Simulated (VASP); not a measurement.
Calculation: PBE GGA, VASP's PBE PAW potentials (set 64) (plane waves; VASP).

Input for VASP

POSCAR:
```
Se
4.3534670
  0.5058184661  -0.8626398225   0.0000000000
  0.5058184661   0.8626398225   0.0000000000
  0.0000000000   0.0000000000   1.1330750871
Se
3
Direct
  0.0000000000   0.2250000000   0.6666670000
  0.7750000000   0.7750000000   0.0000000000
  0.2328360000   0.0078360000   0.3333330000
```

### KPOINTS
```
Automatic
0
G
  5 5 4
```

INCAR:
```
SYSTEM = Se
PREC = Accurate
ENCUT = 400
EDIFF = 1E-6
NELM = 100
ALGO = Normal
LREAL = .FALSE.
LASPH = .TRUE.
ISMEAR = 0
SIGMA = 0.05
GGA = PE
LMAXMIX = 4
LWAVE = .FALSE.
LCHARG = .FALSE.
ISIF = 2
```

POTCAR, in this order: Se (PBE.64 set). Program: vasp_std.

What VASP printed:

OSZICAR:
```
       N       E                     dE             d eps       ncg     rms          rms(c)
DAV:   1     0.782325217562E+02    0.78233E+02   -0.63169E+03  1326   0.931E+02
DAV:   2    -0.523578020206E+01   -0.83468E+02   -0.79959E+02  1767   0.164E+02
DAV:   3    -0.104947105663E+02   -0.52589E+01   -0.52284E+01  1566   0.488E+01
DAV:   4    -0.105402273083E+02   -0.45517E-01   -0.45480E-01  1581   0.541E+00
DAV:   5    -0.105406413372E+02   -0.41403E-03   -0.41400E-03  1671   0.496E-01    0.704E+00
DAV:   6    -0.104819110253E+02    0.58730E-01   -0.38768E-02  1466   0.144E+00    0.436E+00
DAV:   7    -0.104624568266E+02    0.19454E-01   -0.76481E-02  1431   0.200E+00    0.199E-01
DAV:   8    -0.104618266744E+02    0.63015E-03   -0.92376E-03  1396   0.692E-01    0.104E-01
DAV:   9    -0.104619394415E+02   -0.11277E-03   -0.31612E-04  1731   0.132E-01    0.325E-02
DAV:  10    -0.104619823015E+02   -0.42860E-04   -0.50196E-05  1421   0.549E-02    0.709E-03
DAV:  11    -0.104619860053E+02   -0.37038E-05   -0.85831E-06  1546   0.202E-02    0.369E-03
DAV:  12    -0.104619859177E+02    0.87560E-07   -0.17027E-06   993   0.983E-03
   1 F= -.10461986E+02 E0= -.10461986E+02  d E =-.289427E-15
```

### OUTCAR
```
------------------------ aborting loop because EDIFF is reached ----------------------------------------
  FORCE on cell =-STRESS in cart. coord.  units (eV):
  Direction    XX          YY          ZZ          XY          YZ          ZX
  --------------------------------------------------------------------------------------
  Total        0.9557834      1.3103463      2.1895570      0.0976651      0.2651982     -0.1426484
  in kB       18.7694455     25.7322656     42.9979950      1.9179238      5.2078982     -2.8012944
  external PRESSURE =      29.1665687 kB  Pullay stress =       0.0000000 kB
  volume of cell :       81.59
      direct lattice vectors                 reciprocal lattice vectors
     2.202064000 -3.755474000  0.000000000     0.227059704 -0.133138986  0.000000000
     2.202064000  3.755474000  0.000000000     0.227059704  0.133138986  0.000000000
     0.000000000  0.000000000  4.932805000     0.000000000  0.000000000  0.202724413
 POSITION                                       TOTAL-FORCE (eV/Angst)
 -----------------------------------------------------------------------------------
      0.49546      0.84498      3.28854         0.240099      0.462751      0.066258
      3.41320      0.00000      0.00000        -0.307143     -0.049370      0.061566
      0.52998     -0.84498      1.64427         0.067044     -0.413381     -0.127824
 -----------------------------------------------------------------------------------
    total drift:                                0.000080      0.000048      0.000013
  FREE ENERGIE OF THE ION-ELECTRON SYSTEM (eV)
  ---------------------------------------------------
  free  energy   TOTEN  =       -10.4619859177 eV

  energy  without entropy=      -10.4619859177  energy(sigma->0) =      -10.46198592
```
(Selected blocks of OUTCAR.)

The compound is Se in the trig structure. The cell was not relaxed at this level, atoms are displaced from their ideal sites.
